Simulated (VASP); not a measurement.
A 63-atom supercell of ZnSe (zinc blende) holds Zn vacancy in charge state -2. It is relaxed twice, with the total moment held at 0 and at 2 μB. Method: PBE GGA, VASP's PBE PAW potentials (set 64) (plane waves; VASP 6.6.1). Settings: PREC = Normal, LREAL = Auto, ISYM = 0, NELECT = 566.0, EDIFF = 1E-5, 400 eV cut-off, 1×1×1 Γ-centred mesh, Gaussian smearing of 0.050 eV, potentials Zn Se.

The cell is charged, with a uniform compensating background. The supercell is sampled at Γ alone, which is coarse: total energies, pressure and levels can be off, energies of defects by several tenths of an eV.

Task: Which spin state lies lower, and by how much?

Result: The state with 0 μB lies lower, by 1.05 eV. At charge -2 the vacancy's levels are full, so the 2 μB state lifts an electron across the gap into the conduction band. The difference is thus close to the 0 μB state's gap at Γ (1.08 eV), which PBE underestimates, and is no exchange splitting of the vacancy's own levels.

The cell is a supercell with a defect, built from ZnSe (zinc blende).
